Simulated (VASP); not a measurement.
Here is the system:

```xyz
3
Lattice="3.3232 0.0000 0.0000 -1.6616 2.8780 0.0000 0.0000 0.0000 19.2495" Properties=species:S:1:pos:R:3 pbc="T T T"
Mo     1.6616     0.9593     9.6247
Se     0.0000     1.9186     7.9545
Se     0.0000     1.9186    11.2950
```

The numbers are results of PBE GGA, VASP's PBE PAW potentials (set 64) (plane waves; VASP), not measurements. Settings: 400 eV cut-off, Gaussian smearing of 0.050 eV, potentials Mo_sv Se.

The cell holds a wide vacuum, so values per volume refer to the whole cell.

Q: Give the energies of bands 7 to 16 at the high-symmetry points, in eV from the valence-band maximum.

A: 
```
band      Γ      M      K
----  -----  -----  -----
7     -5.35  -5.58  -4.96
8     -2.12  -4.68  -4.46
9     -2.12  -3.78  -3.91
10    -1.81  -2.74  -3.37
11    -1.15  -1.86  -2.90
12    -1.15  -0.69  -2.09
13    -0.25  -0.68   0.00
14     2.82   1.86   1.44
15     2.82   2.28   2.58
16     3.05   3.51   3.03
```

The gap is direct, 1.44 eV, from the valence maximum at K to the conduction minimum at K.

The cell is a sheet with vacuum, built from a generated structure.
